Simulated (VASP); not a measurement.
# CuRe12 (a cell with a defect) in VASP: further runs

One crystal, CuRe12 (a cell with a defect), is run at these levels: PBEsol; tasks: single point.

All numbers are computed with VASP 6.6.1; they aren't measurements. Logs are shortened: lines on timing, memory, paths and dates and some standing lists are left out, and cuts for length are marked.

**1. Starting point**

The cell holds a defect, 13 atoms: a = 5.520 Å, b = 8.280 Å, c = 4.457 Å, α = 90.00°, β = 90.00°, γ = 120.00°.

The cell was built by a generator and needn't be a form met in nature.

**2. Single point, PBEsol**

INCAR

```
SYSTEM = CuRe12
ALGO = Fast ; EDIFF = 1E-7
ENCUT = 520 ; GGA = PS
ISIF = 2 ; ISMEAR = -1
LASPH = .True. ; LCHARG = .True.
LELF = .True. ; LREAL = .False.
LVHAR = .True. ; LWAVE = .False.
NBANDS = 60 ; NELM = 100
PREC = Accurate ; SIGMA = 0.1
```

KPOINTS

```
k-points
0
Gamma
  3 2 3
  0 0 0
```

POSCAR

```
CuRe12
1.0
    5.5200000000      0.0000000000      0.0000000000
   -4.1400000000      7.1706900000      0.0000000000
    0.0000000000      0.0000000000      4.4574000000
Re Cu
12 1
Direct
    0.0017061940      0.0013178135     -0.0267853412
    0.1768523541      0.2275315396      0.4911982633
    0.0069591341      0.3336274598     -0.0057828572
    0.1346840529      0.5200177664      0.4785367989
   -0.0415905335      0.6450669478      0.0426375513
    0.1530319618      0.9042570587      0.4500247102
    0.5313728253      0.0345459267      0.0227097212
    0.6590843434      0.2209361870      0.5071226370
    0.4895719021      0.3276107517      0.0096409455
    0.6641247155      0.5536965646      0.5275071851
    0.5125793078      0.6513649152      0.0498349805
    0.7076760873      0.9096709654      0.4591140833
    0.3319524551      0.7775726037      0.7495888222
```

Potentials or basis: VASP PAW PBE potentials, release 64 (Re, Cu).

Launch:

```bash
cat potpaw_PBE.64/Re/POTCAR potpaw_PBE.64/Cu/POTCAR > POTCAR
mpirun -np 1 vasp_std > vasp.out
```

OUTCAR:

```text
SYSTEM = CuRe12
   EDIFF = 1E-7
   ENCUT = 520
   GGA = PS
   ISIF = 2
   ISMEAR = -1
   LASPH = .True.
   LREAL = .False.
   NELM = 100
   PREC = Accurate

 ion  position               nearest neighbor table
   1  0.002  0.001  0.973-   6 2.56  12 2.58  12 2.69   2 2.69   9 2.70   6 2.73   3 2.74   7 2.75
                             7 2.81   2 2.82  11 2.82   5 2.85
   2  0.177  0.228  0.491-   4 2.55  12 2.62   9 2.62   6 2.62   8 2.69   1 2.69  10 2.70   3 2.72
                             3 2.74   9 2.75   1 2.82   8 2.83
   3  0.007  0.334  0.994-   4 2.54   7 2.56   4 2.66   9 2.69   2 2.72  11 2.73   5 2.73   8 2.74
                             1 2.74   2 2.74   8 2.83   9 2.83
   4  0.135  0.520  0.479-  13 2.21   3 2.54   2 2.55   8 2.56   5 2.61  11 2.63   3 2.66  10 2.76
                            10 2.80   5 3.06  11 3.12   6 3.13  12 3.20
   5  0.958  0.645  0.043-  13 2.21  11 2.49  10 2.58   6 2.60   4 2.61   9 2.61  10 2.69   3 2.73
                             1 2.85  11 3.03   4 3.06   7 3.20   6 3.23
   6  0.153  0.904  0.450-  13 2.21  12 2.48   1 2.56   5 2.60   2 2.62   7 2.63   8 2.72   1 2.73
                            10 2.83  12 3.04   7 3.13   4 3.13   5 3.23
   7  0.531  0.035  0.023-  13 2.21   8 2.54   9 2.55   3 2.56  12 2.61   6 2.63   8 2.66   1 2.75
                             1 2.81  12 3.06  11 3.12   6 3.13   5 3.20
   8  0.659  0.221  0.507-   7 2.54   4 2.56   7 2.66   2 2.69   9 2.72   6 2.72  12 2.73   3 2.74
                             9 2.74  10 2.74   3 2.83   2 2.83
   9  0.490  0.328  0.010-   7 2.55   5 2.61   2 2.62  11 2.63   3 2.69  10 2.69   1 2.70   8 2.72
                             8 2.74   2 2.75  10 2.82   3 2.83
  10  0.664  0.554  0.528-  11 2.56   5 2.58   9 2.69   5 2.69   2 2.70  11 2.73   8 2.74   4 2.76
                             4 2.80   9 2.82   6 2.83  12 2.85
  11  0.513  0.651  0.050-  13 2.22   5 2.49  10 2.56  12 2.60   9 2.63   4 2.63   3 2.73  10 2.73
                             1 2.82   5 3.03   4 3.12   7 3.12  12 3.22
  12  0.708  0.910  0.459-  13 2.21   6 2.48   1 2.58  11 2.60   7 2.61   2 2.62   1 2.69   8 2.73
                            10 2.85   6 3.04   7 3.06   4 3.20  11 3.22
  13  0.332  0.778  0.750-   4 2.21   7 2.21   6 2.21   5 2.21  12 2.21  11 2.22

  LATTYP: Found a simple monoclinic cell.
 ALAT       =     5.5200000000
 B/A-ratio  =     0.8075000000
 C/A-ratio  =     1.3228755945
 COS(beta)  =    -0.1889822452

  Lattice vectors:

 A1 = (   5.5200000000,   0.0000000000,   0.0000000000)
 A2 = (   0.0000000000,   0.0000000000,   4.4574000000)
 A3 = (  -1.3800000000,  -7.1706900000,   0.0000000000)

Analysis of symmetry for initial positions (statically):
=====================================================================
 Subroutine PRICEL returns:
 Original cell was already a primitive cell.

 Routine SETGRP: Setting up the symmetry group for a
 simple monoclinic supercell.

 Subroutine GETGRP returns: Found  1 space group operations
 (whereof  1 operations were pure point group operations)
 out of a pool of  4 trial point group operations.

The static configuration has the point symmetry C_1 .

Analysis of symmetry for dynamics (positions and initial velocities):
=====================================================================
 Subroutine PRICEL returns:
 Original cell was already a primitive cell.

 Routine SETGRP: Setting up the symmetry group for a
 simple monoclinic supercell.

 Subroutine GETGRP returns: Found  1 space group operations
 (whereof  1 operations were pure point group operations)
 out of a pool of  4 trial point group operations.

The dynamic configuration has the point symmetry C_1 .

 Subroutine INISYM returns: Found  1 space group operations
 (whereof  1 operations are pure point group operations),
 and found     1 'primitive' translations

----------------------------------------------------------------------------------------

                                     Primitive cell

  volume of cell :     176.4337

  direct lattice vectors                    reciprocal lattice vectors
     5.520000000  0.000000000  0.000000000     0.181159420  0.104592445  0.000000000
    -4.140000000  7.170690000  0.000000000     0.000000000  0.139456593  0.000000000
     0.000000000  0.000000000  4.457400000     0.000000000  0.000000000  0.224346031

  length of vectors
     5.520000000  8.279999703  4.457400000     0.209184883  0.139456593  0.224346031
[... 70 lines left out ...]
 -----------------------------------------------------------------------------

 Subroutine IBZKPT returns following result:
 ===========================================

 Found     10 irreducible k-points:

 Following reciprocal coordinates:
            Coordinates               Weight
  0.000000  0.000000  0.000000      1.000000
  0.333333  0.000000  0.000000      2.000000
  0.000000  0.500000  0.000000      1.000000
  0.333333  0.500000  0.000000      2.000000
  0.000000  0.000000  0.333333      2.000000
  0.333333  0.000000  0.333333      2.000000
 -0.333333  0.000000  0.333333      2.000000
  0.000000  0.500000  0.333333      2.000000
  0.333333  0.500000  0.333333      2.000000
 -0.333333  0.500000  0.333333      2.000000
   k-points           NKPTS =     10   k-points in BZ     NKDIM =     10   number of bands    NBANDS=     60
   number of dos      NEDOS =    301   number of ions     NIONS =     13
   total plane-waves  NPLWV =  96768
   dimension x,y,z NGX =    42 NGY =   64 NGZ =   36
   dimension x,y,z NGXF=    84 NGYF=  128 NGZF=   72
   ions per type =              12   1
   NGX,Y,Z   is equivalent  to a cutoff of  12.65, 12.85, 13.43 a.u.
   NGXF,Y,Z  is equivalent  to a cutoff of  25.30, 25.70, 26.85 a.u.
 SYSTEM =  CuRe12
   PREC   = accura    normal or accurate (medium, high low for compatibility)
   ISTART =      0    job   : 0-new  1-cont  2-samecut
   ICHARG =      2    charge: 1-file 2-atom 10-const
   ISPIN  =      1    spin polarized calculation?
   LNONCOLLINEAR =      F non collinear calculations
   LSORBIT =      F    spin-orbit coupling
   LASPH  =      T    aspherical Exc in radial PAW
   ENCUT  =  520.0 eV  38.22 Ry    6.18 a.u.  10.26 15.40  8.29*2*pi/ulx,y,z
   NELM   =    100;   NELMIN=  2; NELMDL= -5     # of ELM steps
   EDIFF  = 0.1E-06   stopping-criterion for ELM
   LREAL  =      F    real-space projection
   EDIFFG = 0.1E-05   stopping-criterion for IOM
   NSW    =      0    number of steps for IOM
   IBRION =     -1    ionic relax: 0-MD 1-quasi-New 2-CG
   NFREE  =      0    steps in history (QN), initial steepest desc. (CG)
   ISIF   =      2    stress and relaxation
   ISYM   =      2    0-nonsym 1-usesym 2-fastsym
   POTIM  = 0.5000    time-step for ionic-motion
   TEBEG  =    0.0;   TEEND  =   0.0 temperature during run
   PSTRESS=    0.0 pullay stress
   NELECT =      95.0000    total number of electrons
   NUPDOWN=      -1.0000    fix difference up-down
   EMIN   =  10.00;   EMAX   =-10.00  energy-range for DOS
   EFERMI =   0.00;   METHOD = LEGACY
   ISMEAR =    -1;   SIGMA  =   0.10  broadening in eV -4-tet -1-fermi 0-gaus
   EFERMI_NEDOS =   21; number of points for ismear=-14 and -15
   IALGO  =     68    algorithm
   IMIX   =      4    mixing-type and parameters
     AMIX     =   0.40;   BMIX     =  1.00
     AMIX_MAG =   1.60;   BMIX_MAG =  1.00
  volume/ion in A,a.u.               =      13.57        91.59
  Fermi-wavevector in a.u.,A,eV,Ry     =   1.331851  2.516833 24.134366  1.773826
  Thomas-Fermi vector in A             =   2.460830
   LORBIT       =      0    0 simple, 1 ext, 2 COOP (PROOUT), +10 PAW based schemes
   GGA     = PS    functional components
   LHFCALC =     F    Hartree Fock is set to
   AEXX    =    0.0000 exact exchange contribution
   IVDW    =     0    specifies the selected vdW correction
   LEPSILON=     F    determine dielectric tensor
   LRPA    =     F    only Hartree local field effects (RPA)
 non-spin polarized calculation
 RMM-DIIS sequential band-by-band and
  energy-cutoff  :      520.00
  volume of cell :      176.43
 maximum number of plane-waves:      4763
 NGX is ok and might be reduce to    42
   NGX = 21   NGY = 31   NGZ = 17

 number of electron      95.0000014 magnetization

 Free energy of the ion-electron system (eV)
  ---------------------------------------------------
  ext. energy  EPLUGINS =         0.00000000
  ---------------------------------------------------
  free energy    TOTEN  =      -157.74089065 eV

  energy without entropy =     -157.46393781  energy(sigma->0) =     -157.60241423

 E-fermi :   8.6417     XC(G=0): -14.0993

 val. band max:        8.6285900739   @ k =  -0.3333   0.0000   0.3333
 cond. band min:       8.7101739996   @ k =  -0.3333   0.5000   0.3333
 fundamental gap:      0.0815839257
 Fermi energy:         8.6416658965

 k-point     1 :       0.0000    0.0000    0.0000
  band No.  band energies     occupation
      1      -1.7862      2.00000
      2       1.2614      2.00000
      3       1.4835      2.00000
      4       1.6495      2.00000
      5       1.6699      2.00000
      6       1.9395      2.00000
[... 609 lines left out ...]
     58      10.8852      0.00000
     59      11.2589      0.00000
 [bands above 59 left out]

------------------------ aborting loop because EDIFF is reached ----------------------------------------

  FORCE on cell =-STRESS in cart. coord.  units (eV):
  Direction    XX          YY          ZZ          XY          YZ          ZX
  --------------------------------------------------------------------------------------
  -------------------------------------------------------------------------------------
  Total       38.8348320     41.5975560     36.7461240      0.4601937     -3.3622625      1.3437610
  in kB      352.6552709    377.7432938    333.6879196      4.1789735    -30.5323730     12.2025605
  external PRESSURE =     354.6954948 kB  Pullay stress =       0.0000000 kB

 VOLUME and BASIS-vectors are now :
 -----------------------------------------------------------------------------
  energy-cutoff  :      520.00
  volume of cell :      176.43
      direct lattice vectors                 reciprocal lattice vectors
     5.520000000  0.000000000  0.000000000     0.181159420  0.104592445  0.000000000
    -4.140000000  7.170690000  0.000000000     0.000000000  0.139456593  0.000000000
     0.000000000  0.000000000  4.457400000     0.000000000  0.000000000  0.224346031

 POSITION                                       TOTAL-FORCE (eV/Angst)
 -----------------------------------------------------------------------------------
      0.00396      0.00945      4.33801         0.031006     -0.023829     -0.000716
      0.03424      1.63156      2.18947        -0.078928     -0.008045     -0.018069
     -1.34280      2.39234      4.43162        -0.071062      0.051150      0.008676
     -1.40942      3.72889      2.13303         0.001466     -0.009544     -0.009936
      2.61984      4.62558      0.19005        -0.096091      0.040987      0.017855
     -2.89889      6.48415      2.00594         0.004984     -0.031767     -0.007793
      2.79016      0.24772      0.10123         0.013546      0.016645     -0.005117
      2.72347      1.58426      2.26045         0.051348     -0.004866     -0.019850
      1.34613      2.34920      0.04297         0.074806      0.008691      0.024613
      1.37366      3.97039      2.35131        -0.020553      0.028189      0.004622
      0.13279      4.67074      0.22213         0.055228     -0.007508      0.007295
      0.14033      6.52297      2.04646         0.037786     -0.064753     -0.015648
     -1.38677      5.57573      3.34122        -0.003537      0.004650      0.014067
 -----------------------------------------------------------------------------------
    total drift:                                0.000564     -0.000479      0.000304

  FREE ENERGIE OF THE ION-ELECTRON SYSTEM (eV)
  ---------------------------------------------------
  free  energy   TOTEN  =      -157.7408906452 eV

  energy  without entropy=     -157.4639378064  energy(sigma->0) =     -157.60241423
```

Wall time 16 min (1 thread of AMD EPYC 7R43 (Zen 3), shared host); peak memory 0.34 GiB.

Results:

```yaml
Free_energy: -157.7409 eV
Pressure: 35.5 GPa
Largest_force: 0.106 eV/Å
Band_gap_on_the_k_mesh: none (metal or under the smearing width)
```

Forces in eV/Å, atoms in the order of the input:
```
Re   0.031 -0.024 -0.001
Re  -0.079 -0.008 -0.018
Re  -0.071  0.051  0.009
Re   0.001 -0.010 -0.010
Re  -0.096  0.041  0.018
Re   0.005 -0.032 -0.008
Re   0.014  0.017 -0.005
Re   0.051 -0.005 -0.020
Re   0.075  0.009  0.025
Re  -0.021  0.028  0.005
Re   0.055 -0.008  0.007
Re   0.038 -0.065 -0.016
Cu  -0.004  0.005  0.014
```

Stress tensor (GPa, compression positive):
```
35.27  0.42  1.22
 0.42 37.77 -3.05
 1.22 -3.05 33.37
```

Caveat: the k mesh is coarse (spacing up to 0.47 Å⁻¹), so the values aren't converged; the pressure on the cell as given is tens of GPa; the PAW data sets were made with another functional, which shifts forces and pressure a little.

**3. Single point, PBEsol**

INCAR

```
  ALGO = Fast
  EDIFF = 1E-7
  ENCUT = 520
  GGA = PS
  ISIF = 2
  ISMEAR = -1
  LASPH = T
  LCHARG = F
  LREAL = F
  LWAVE = F
  NBANDS = 60
  NELM = 100
  PREC = Accurate
  SIGMA = 0.1
```

KPOINTS

```
k-points
0
Gamma
  3 2 3
```

POSCAR

```
CuRe12
1.0
    5.5200000000      0.0000000000      0.0000000000
   -4.1400000000      7.1706900000      0.0000000000
    0.0000000000      0.0000000000      4.4574000000
Re Cu
12 1
Direct
   -0.0202909838     -0.0095667223     -0.0463723247
    0.1561265806      0.2208016244      0.5189572396
    0.0217249050      0.3409713710      0.0118230359
    0.1842735899      0.5454565739      0.4907120743
   -0.0851709964      0.6058831159      0.0475164894
    0.1545242170      0.9104284246      0.4035536411
    0.5888262175      0.0519615267      0.0235114641
    0.6735328791      0.2314979451      0.5346838964
    0.4817988268      0.3260216241      0.0273477812
    0.6566176534      0.5457075958      0.5196751469
    0.5012688248      0.6591555345     -0.0027145870
    0.6969375741      0.8873901954      0.4757481940
    0.2906075040      0.8184428556      0.7535783192
```

Potentials or basis: VASP PAW PBE potentials, release 64 (Re, Cu).

Launch:

```bash
cat potpaw_PBE.64/Re/POTCAR potpaw_PBE.64/Cu/POTCAR > POTCAR
mpirun -np 1 vasp_std > vasp.out
```

It took 22 min on 1 thread of AMD EPYC 7R43 (Zen 3), shared host; peak memory 0.35 GiB.

It converged, with:

- Free energy: -156.8119 eV
- Pressure: 38.7 GPa
- Largest force: 4.518 eV/Å
- Band gap on the k mesh: none (metal or under the smearing width)

Forces on the atoms (eV/Å):
```
Re   2.124 -0.258  0.634
Re   0.696  0.879 -0.857
Re   0.403  0.374 -0.490
Re  -1.129 -0.559  0.093
Re   2.657  3.507 -1.027
Re  -0.846  1.137 -3.704
Re  -0.889 -1.067  1.987
Re  -0.225 -0.492 -0.713
Re  -0.377 -2.032 -0.498
Re   0.125  0.618  0.240
Re  -0.614  0.359  1.452
Re  -1.740 -0.289 -0.590
Cu  -0.185 -2.178  3.472
```

Stress tensor (GPa, compression positive):
```
39.41  2.85  5.49
 2.85 38.87 -1.69
 5.49 -1.69 37.85
```

Levels at points of the mesh, in eV from the Fermi level:
| k point | band 45 | band 46 | band 47 | band 48 | band 49 | band 50 | band 51 | band 52 |
| --- | --- | --- | --- | --- | --- | --- | --- | --- |
| (0.00, 0.00, 0.00) | -0.65 | -0.47 | -0.39 | 0.09 | 0.21 | 0.41 | 0.52 | 0.76 |
| (0.00, 0.50, 0.00) | -0.70 | -0.51 | -0.41 | -0.25 | -0.07 | 0.05 | 0.18 | 0.39 |

Caveat: the k mesh is coarse (spacing up to 0.47 Å⁻¹), so the values aren't converged; the pressure on the cell as given is tens of GPa; the PAW data sets were made with another functional, which shifts forces and pressure a little. Spin-orbit coupling is left out, which matters for the levels of Re.

**4. Single point, PBEsol**

INCAR

```
SYSTEM = CuRe12
PREC     = Accurate       ! precision mode
ENCUT    = 520            ! plane-wave cutoff, eV
EDIFF    = 1E-7           ! SCF threshold, eV
ISMEAR   = -1             ! smearing method
SIGMA    = 0.1            ! smearing width, eV
LREAL    = .FALSE.        ! projectors in reciprocal space
LASPH    = .TRUE.         ! aspherical terms in the spheres
NELM     = 100            ! most SCF steps
ALGO     = Fast           ! electronic algorithm
ISIF     = 2              ! what is computed and relaxed
LWAVE    = .FALSE.        ! write WAVECAR
LCHARG   = .FALSE.        ! write CHGCAR
GGA      = PS             ! functional
NBANDS   = 60             ! bands
```

KPOINTS

```
Automatic mesh
0
G
  3 2 3
  0 0 0
```

POSCAR

```
CuRe12
1.0
    5.5200000000      0.0000000000      0.0000000000
   -4.1400000000      7.1706900000      0.0000000000
    0.0000000000      0.0000000000      4.4574000000
Re Cu
12 1
Direct
    0.0037346821     -0.0188126945     -0.0956387132
    0.1819582154      0.2390843838      0.4895454749
    0.0413268793      0.3494503318     -0.0078072419
    0.1567114134      0.5552045898      0.5103872213
   -0.0927903425      0.5917143260      0.0734284561
    0.1766107700      0.9162298189      0.3594696460
    0.6313444267      0.0496186559      0.0748867053
    0.6572319476      0.2188213408      0.5334724279
    0.4598466836      0.3000129695      0.0002692152
    0.6771179446      0.5633070179      0.5403374164
    0.5075279733      0.6731290852      0.0231973796
    0.6173323655      0.8680615115      0.4865841073
    0.2677243005      0.8473522074      0.8011845470
```

Launch:

```bash
cat potpaw_PBE.64/Re/POTCAR potpaw_PBE.64/Cu/POTCAR > POTCAR
mpirun -np 1 vasp_std > vasp.out
```

Wall time 23 min (1 thread of AMD EPYC 7R43 (Zen 3), shared host); peak memory 0.34 GiB.

It converged, with:

```yaml
Free_energy: -156.8430 eV
Pressure: 38.9 GPa
Largest_force: 4.142 eV/Å
Band_gap_on_the_k_mesh: none (metal or under the smearing width)
```

Forces in eV/Å, atoms in the order of the input:
```
Re  -2.318  0.926 -0.176
Re  -0.807 -1.040  0.450
Re  -0.011 -0.177 -0.507
Re   0.816 -0.447  0.406
Re   0.565  1.734 -2.338
Re  -2.370 -0.252 -1.595
Re   0.231  1.083 -2.056
Re   0.270  1.278  0.848
Re   1.251  1.180  0.555
Re  -1.543 -0.244  0.999
Re  -0.626 -0.704 -0.509
Re   3.883 -0.142  1.434
Cu   0.658 -3.195  2.490
```

Stress tensor (GPa, compression positive):
```
41.35  0.95  1.79
 0.95 31.92 -3.11
 1.79 -3.11 43.49
```

Levels at points of the mesh, in eV from the Fermi level:
| k point | band 46 | band 47 | band 48 | band 49 | band 50 | band 51 |
| --- | --- | --- | --- | --- | --- | --- |
| (0.00, 0.00, 0.00) | -0.52 | -0.26 | -0.03 | 0.19 | 0.28 | 0.73 |
| (0.00, 0.50, 0.00) | -0.55 | -0.28 | -0.10 | 0.03 | 0.15 | 0.44 |

Caveat: the k mesh is coarse (spacing up to 0.47 Å⁻¹), so the values aren't converged; the pressure on the cell as given is tens of GPa; the PAW data sets were made with another functional, which shifts forces and pressure a little. The run has no spin-orbit coupling, so splittings on Re are missing.
